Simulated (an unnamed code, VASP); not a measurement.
# BP: VASP beside the unnamed code, part 2 of 2

Wanted: the spread between two codes on one cell, functional and k mesh. The structure shown is the end of the unnamed-code relaxation below.

VASP 6.6.1 and the unnamed code.

So far: The structure; the unnamed code: relaxation, PBEsol; VASP: single point, PBEsol, pair 1; Differences.

## (5) the unnamed code: relaxation, PBEsol

Level of this step: the unnamed code beside VASP: Kohn-Sham DFT, plane waves, PBEsol (unnamed code).

This run makes the geometry at which the two programs are then compared. The cell compared in this pair holds 66.81 Å³, against 69.26 Å³ for the pair before.

The structure compared here is the end of the unnamed-code relaxation.

The input, input.yaml:

```yaml
crystal:
  lattice:
    - [3.13217212, 0.0, 0.0]
    - [-1.56608606, 2.7125406249, 0.0]
    - [0.0, 0.0, 7.922744588]
  atoms:
    - { symbol: P, position: [0.0, 0.0, 0.75] }
    - { symbol: P, position: [0.3333333, 0.6666667, 0.0833333] }
    - { symbol: P, position: [0.6666667, 0.3333333, 0.4166667] }
    - { symbol: B, position: [0.0, 0.0, 0.0] }
    - { symbol: B, position: [0.3333333, 0.6666667, 0.3333333] }
    - { symbol: B, position: [0.6666667, 0.3333333, 0.6666667] }
kpoints:
  mp_grid: { grid: [10, 10, 4] }
scf:
  occupations: { method: fermi_dirac, width: 0.02 }
hamiltonian:
  xc: pbesol
  pseudopotentials: { kind: paw, paw: { folder: soft_1 }, xc_functional: pbe }
basis:
  ecutwfc: 600
output:
  forces: true
  stress: true
relax:
  f_tol: 0.005
  max_steps: 70
  cell: { stress_tol: 0.02, p_target: 0, fix: [a, b, alpha, beta, gamma] }
```

Run with:

```console
> dft run input.yaml --threads 8 --pin off --max-ram 18432MiB --backend cpu --events-out ev --progress --plain --runs-dir out
```

Numbers of over 12 decimals in the logs are rounded to 6 here.

What it wrote:

```text
[...]
Crystal: 6 atoms, lattice volume = 67.313 Å³
Basis set: ecut = 600 eV, 2251 PW (Γ), exchange–correlation on 54×54×128 points (8 copies of the dense FFT grid, shifted against one another)
Bands: 18, of which v1, the nominal top of the filled ones, is band 12 counted from 1 (11 counted from 0)
Symmetry: 18 space group operations
[...]
k-points: 50 of 400 (time reversal used)
[...]
cell:  # Å, volume = 66.8117 Å³
    - [3.132172, 0, 0]
    - [-1.566086, 2.712541, 0]
    - [0, 0, 7.863770]
  atoms:
    - { symbol: P, position: [0, 0, 0.750807] }
    - { symbol: P, position: [0.333333, 0.666667, 0.084140] }
    - { symbol: P, position: [0.666667, 0.333333, 0.417474] }
    - { symbol: B, position: [0, 0, -0.000807131] }
    - { symbol: B, position: [0.333333, 0.666667, 0.332526] }
    - { symbol: B, position: [0.666667, 0.333333, 0.665860] }
[key lines of the parts left out:]
SCF converged after 8 iterations
Free energy (F): -2680.690131 eV
Fermi energy:    10.428942 eV
P = ⅓ Tr σ = 6.5947 GPa (65.947 kbar)
```

Together with a second run for the bands (not shown), it took 8.3 s on 8 threads of Arm Neoverse V1, shared host.

## (6) VASP: single point, PBEsol, pair 2

The same cell, functional, mesh and smearing now go to VASP, with its own data sets.

The input, INCAR:

```
SYSTEM = BP
PREC = Accurate
ENCUT = 500
EDIFF = 1E-06
NELM = 120
ISMEAR = -1
SIGMA = 0.02
LREAL = .FALSE.
ALGO = Normal
GGA = PS
NBANDS = 18
LORBIT = 11
LWAVE = .FALSE.
LCHARG = .FALSE.
ISIF = 2
LASPH = .TRUE.
GGA_COMPAT = .FALSE.
EFERMI = MIDGAP
KPAR = 2
```

The input, POSCAR:

```
BP
1.0
    3.1321721200      0.0000000000      0.0000000000
   -1.5660860600      2.7125406249      0.0000000000
    0.0000000000      0.0000000000      7.8637696631
P B
3 3
Direct
    0.0000000000      0.0000000000      0.7508071311
    0.3333333333      0.6666666667      0.0841404644
    0.6666666667      0.3333333333      0.4174737977
    0.0000000000      0.0000000000      0.9991928689
    0.3333333333      0.6666666667      0.3325262023
    0.6666666667      0.3333333333      0.6658595356
```

The input, KPOINTS:

```
Automatic mesh
0
Gamma
10 10 4
0 0 0
```

The projector-augmented-wave data sets are P and B (PBE family, release 64).

Run with:

```console
> mpirun -np 2 vasp_std
```

What it wrote:

```text
[banner, memory and clock lines left out]
running    2 mpi-ranks, on    1 nodes
[...]
[... a notice as in an earlier step ...]

 LDA part: xc-table for (Slater+PW92), standard interpolation
 POSCAR, INCAR and KPOINTS ok, starting setup
[...]
entering main loop
       N       E                     dE             d eps       ncg     rms          rms(c)
DAV:   1     0.609967035801E+02    0.60997E+02   -0.10867E+04  1800   0.116E+03
DAV:   2    -0.395660720583E+02   -0.10056E+03   -0.96991E+02  2382   0.191E+02
DAV:   3    -0.433475626587E+02   -0.37815E+01   -0.37664E+01  2364   0.379E+01
DAV:   4    -0.433787643387E+02   -0.31202E-01   -0.31157E-01  2498   0.373E+00
[...]
DAV:  10    -0.409349177665E+02   -0.57441E-04   -0.26069E-04  2166   0.895E-02    0.334E-02
DAV:  11    -0.409349408272E+02   -0.23061E-04   -0.24514E-05  2420   0.348E-02    0.326E-02
DAV:  12    -0.409349411728E+02   -0.34557E-06   -0.25051E-06  1738   0.807E-03
   1 F= -.40934941E+02 E0= -.40934941E+02  d E =-.670932E-12
```

From OUTCAR (step 6):

```text
  Total        4.1831161      4.1831161      0.0416978     -0.0000000      0.0000000      0.0000000
  in kB      100.3131460    100.3131460      0.9999322     -0.0000000      0.0000000      0.0000000
  external PRESSURE =      67.2087414 kB  Pullay stress =       0.0000000 kB

 POSITION                                       TOTAL-FORCE (eV/Angst)
 -----------------------------------------------------------------------------------
      0.00000      0.00000      5.90417         0.000000     -0.000000      0.000503
     -0.00000      1.80836      0.66166         0.000000      0.000000      0.000503
      1.56609      0.90418      3.28292        -0.000000     -0.000000      0.000503
      0.00000      0.00000      7.85742        -0.000000      0.000000     -0.000503
     -0.00000      1.80836      2.61491         0.000000     -0.000000     -0.000503
      1.56609      0.90418      5.23617        -0.000000      0.000000     -0.000503
 -----------------------------------------------------------------------------------
    total drift:                               -0.000000      0.000000      0.000314

  FREE ENERGIE OF THE ION-ELECTRON SYSTEM (eV)
  ---------------------------------------------------
  free  energy   TOTEN  =       -40.9349411728 eV

  energy  without entropy=      -40.9349411728  energy(sigma->0) =      -40.93494117

[... 1 part as in an earlier step ...]

[... 2 further parts left out ...]
[key lines of the parts left out:]
E-fermi :   8.5523
```

The run ends at a pressure of 6.72 GPa, with forces up to 5.0e-4 eV/Å.

## (7) Comparison

Both answers:

| quantity | unnamed code | VASP | difference |
| --- | --- | --- | --- |
| pressure (GPa) | 6.59 | 6.72 | -0.13 |
| gap on the k mesh (eV) | 0.967 | 0.962 | +0.004 |

A gap on the mesh is an upper bound, since the band edges may lie between its points.

## (8) the unnamed code: relaxation, PBEsol

This run makes the geometry at which the two programs are then compared. The cell compared in this pair holds 65.61 Å³, against 66.81 Å³ for the pair before.

The structure compared here is the end of the unnamed-code relaxation.

input.yaml, as its differences from that of step 5:

```diff
@@ -2,5 +2,5 @@
   lattice:
-    - [3.13217212, 0.0, 0.0]
-    - [-1.56608606, 2.7125406249, 0.0]
-    - [0.0, 0.0, 7.922744588]
+    - [3.10021118, 0.0, 0.0]
+    - [-1.55010559, 2.684861639, 0.0]
+    - [0.0, 0.0, 7.969717382]
   atoms:
@@ -24,2 +24,6 @@
   stress: true
+  write_density: true
+  write_potential: true
+  elf: true
+  volumetric_format: npy
 relax:
```

Run with:

```console
> dft run input.yaml --threads 8 --pin off --max-ram 18432MiB --backend cpu --events-out ev --progress --plain --runs-dir out
```

What it wrote:

```text
[...]
Crystal: 6 atoms, lattice volume = 66.337 Å³
Basis set: ecut = 600 eV, 2215 PW (Γ), exchange–correlation on 50×50×128 points (8 copies of the dense FFT grid, shifted against one another)
Bands: 18, of which v1, the nominal top of the filled ones, is band 12 counted from 1 (11 counted from 0)
Symmetry: 18 space group operations
[...]
k-points: 50 of 400 (time reversal used)
[...]
cell:  # Å, volume = 65.6112 Å³
    - [3.100211, 0, 0]
    - [-1.550106, 2.684862, 0]
    - [0, 0, 7.882518]
  atoms:
    - { symbol: P, position: [1.2007617630400167e-19, 0, 0.751262] }
    - { symbol: P, position: [0.333333, 0.666667, 0.084595] }
    - { symbol: P, position: [0.666667, 0.333333, 0.417929] }
    - { symbol: B, position: [-1.2007617630400163e-19, 0, -0.00126217] }
    - { symbol: B, position: [0.333333, 0.666667, 0.332071] }
    - { symbol: B, position: [0.666667, 0.333333, 0.665405] }
[key lines of the parts left out:]
SCF converged after 8 iterations
Free energy (F): -2680.583117 eV
Fermi energy:    10.665756 eV
P = ⅓ Tr σ = 10.2865 GPa (102.865 kbar)
```

Together with a second run for the bands (not shown), it took 8.8 s on 8 threads of Arm Neoverse V1, shared host.

## (9) VASP: single point, PBEsol, pair 3

The same cell, functional, mesh and smearing now go to VASP, with its own data sets.

INCAR is that of step 6.

The input, POSCAR:

```
BP
1.0
    3.1002111800      0.0000000000      0.0000000000
   -1.5501055900      2.6848616390      0.0000000000
    0.0000000000      0.0000000000      7.8825177755
P B
3 3
Direct
    0.0000000000      0.0000000000      0.7512621653
    0.3333333333      0.6666666667      0.0845954986
    0.6666666667      0.3333333333      0.4179288320
    0.0000000000      0.0000000000      0.9987378347
    0.3333333333      0.6666666667      0.3320711680
    0.6666666667      0.3333333333      0.6654045014
```

KPOINTS is that of step 6.

Run with:

```console
> mpirun -np 2 vasp_std
```

What it wrote:

```text
[... set-up lines as in an earlier step ...]
 entering main loop
       N       E                     dE             d eps       ncg     rms          rms(c)
DAV:   1     0.586693444307E+02    0.58669E+02   -0.11131E+04  1800   0.117E+03
DAV:   2    -0.396238981570E+02   -0.98293E+02   -0.94796E+02  2338   0.191E+02
DAV:   3    -0.433744663483E+02   -0.37506E+01   -0.37350E+01  2438   0.376E+01
DAV:   4    -0.434018167588E+02   -0.27350E-01   -0.27317E-01  2520   0.355E+00
[...]
DAV:  10    -0.408263969815E+02   -0.23209E-04   -0.28384E-04  2160   0.935E-02    0.357E-02
DAV:  11    -0.408264174887E+02   -0.20507E-04   -0.23100E-05  2446   0.337E-02    0.310E-02
DAV:  12    -0.408264178082E+02   -0.31945E-06   -0.20327E-06  1704   0.753E-03
   1 F= -.40826418E+02 E0= -.40826418E+02  d E =-.247052E-10
```

Parts of OUTCAR (step 9):

```text
  Total        6.3783224      6.3783224      0.0356362      0.0000000      0.0000000      0.0000000
  in kB      155.7538911    155.7538911      0.8702093      0.0000000      0.0000000      0.0000000
  external PRESSURE =     104.1259972 kB  Pullay stress =       0.0000000 kB

 POSITION                                       TOTAL-FORCE (eV/Angst)
 -----------------------------------------------------------------------------------
      0.00000      0.00000      5.92184         0.000000      0.000000      0.000539
     -0.00000      1.78991      0.66683         0.000000     -0.000000      0.000539
      1.55011      0.89495      3.29433        -0.000000      0.000000      0.000539
      0.00000      0.00000      7.87257         0.000000     -0.000000     -0.000539
     -0.00000      1.78991      2.61756        -0.000000     -0.000000     -0.000539
      1.55011      0.89495      5.24506        -0.000000     -0.000000     -0.000539
 -----------------------------------------------------------------------------------
    total drift:                               -0.000000     -0.000000      0.000262

  FREE ENERGIE OF THE ION-ELECTRON SYSTEM (eV)
  ---------------------------------------------------
  free  energy   TOTEN  =       -40.8264178082 eV

  energy  without entropy=      -40.8264178082  energy(sigma->0) =      -40.82641781

[... 1 part as in an earlier step ...]

[... 2 further parts left out ...]
[key lines of the parts left out:]
E-fermi :   8.7494
```

The run ends at a pressure of 10.41 GPa, with forces up to 5.4e-4 eV/Å.

## (10) Differences

The two programs side by side:

| quantity | unnamed code | VASP | difference |
| --- | --- | --- | --- |
| pressure (GPa) | 10.29 | 10.41 | -0.13 |
| gap on the k mesh (eV) | 0.802 | 0.796 | +0.006 |

A gap on the mesh is an upper bound, since the band edges may lie between its points.

## (11) Outcome

- difference in gap on the k mesh (single point, PBEsol, pair 1): 0.0034 eV
- difference in gap on the k mesh (single point, PBEsol, pair 2): 0.0045 eV
- difference in gap on the k mesh (single point, PBEsol, pair 3): 0.0058 eV

**Reading.** The difference in gap on the k mesh is 0.0058 eV (single point, PBEsol, pair 3), within the 0.08 eV picked in this series as the mark of a large difference. 4 further pairs of this series are not shown here. Such differences can come from data sets, numerical settings and the points named under the comparisons, not from the functional's error against experiment.

[Lines on the potential files, build, host, timing and source positions are cut from VASP's logs without a mark.]

[Logs are printed without paths, hosts, clocks, repeated set-up lines and the standing remarks that a program may print on its own settings, such as how far it seeks lower states.]

[Hosts, paths, dates, database ids (printed as entryN), source tags and the programs' standing remarks are cut or masked in the printed files.]

[VASP runs that did not converge can be left out without a line of their own.]
